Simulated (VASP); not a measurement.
VASP ran on this input.

KPOINTS:
```
Automatic mesh
0
Gamma
6 6 6
0 0 0
```

### INCAR
```
SYSTEM = SmMg3
PREC = Accurate
ENCUT = 400
EDIFF = 1E-6
NELM = 100
ALGO = Normal
LREAL = .FALSE.
LASPH = .TRUE.
ISMEAR = 1
SIGMA = 0.1
GGA = PE
LMAXMIX = 6
LWAVE = .FALSE.
LCHARG = .FALSE.
ISIF = 2
NBANDS = 7
```

**POSCAR**
```
SmMg3
1
    0.0000000000     3.6749600000     3.6749600000
    3.6749600000     0.0000000000     3.6749600000
    3.6749600000     3.6749600000     0.0000000000
Sm Mg
1 3
Direct
  0.0000000000   0.0000000000   0.0000000000
  0.5000000000   0.5000000000   0.5000000000
  0.7500000000   0.7500000000   0.7500000000
  0.2500000000   0.2500000000   0.2500000000
```

POTCAR, in this order: Sm_3 Mg (PBE.64 set). Program: vasp_std.

What VASP printed:

standard output:
```
 POSCAR found type information on POSCAR SmMg
 POSCAR found :  2 types and       4 ions
 Reading from existing POTCAR
 Reading from existing POTCAR
 LDA part: xc-table for (Slater+PW92), standard interpolation

 -----------------------------------------------------------------------------
|                                                                             |
|     EEEEEEE  RRRRRR   RRRRRR   OOOOOOO  RRRRRR      ###     ###     ###     |
|     E        R     R  R     R  O     O  R     R     ###     ###     ###     |
|     E        R     R  R     R  O     O  R     R     ###     ###     ###     |
|     EEEEE    RRRRRR   RRRRRR   O     O  RRRRRR       #       #       #      |
|     E        R   R    R   R    O     O  R   R                               |
|     E        R    R   R    R   O     O  R    R      ###     ###     ###     |
|     EEEEEEE  R     R  R     R  OOOOOOO  R     R     ###     ###     ###     |
|                                                                             |
|     The number of bands is not sufficient to hold all electrons. I am       |
|     sorry, but this calculation does not make sense. If you want to         |
|     calculate only selected states, you need to set either EFERMI or        |
|     EREF. EREF specifies around which energy states are supposed to be      |
|     calculated.                                                             |
|     I found NBANDS = 7, NELECT = 17.                                        |
|                                                                             |
|       ---->  I REFUSE TO CONTINUE WITH THIS SICK JOB ... BYE!!! <----       |
|                                                                             |
 -----------------------------------------------------------------------------
```

**Question.** From input and log, find the fault in this run and mend it.

**Answer.** The cause: NBANDS is too small to hold all electrons. VASP stops with an error: The number of bands is not sufficient to hold all electrons. I am sorry, but this calculation does not make sense. If you want to calculate only selected states, you need to set either EFERMI or EREF. EREF specifies around which energy states are supposed to be calculated. I found NBANDS = 7, NELECT = 17. ----> I REFUSE TO CONTINUE WITH THIS SICK JOB ... BYE!!! <---- To mend it, remove NBANDS.

The mended run (PBE GGA, plane waves, VASP's PBE PAW potentials (set 64)) converges, and its OSZICAR ends with
```
   1 F= -.96040814E+01 E0= -.96028772E+01  d E =-.361277E-02
```

The structure comes from a computed database's SmMg3 entry (Fm-3m); how it stands against other phases isn't given here. The cell was not relaxed at this level. The electron count is odd and the run is not spin-polarised, which forces a metal. The 4f electrons are frozen in the core of the lanthanide potential, so 4f levels, which can set the real gap, and their magnetism are missing.
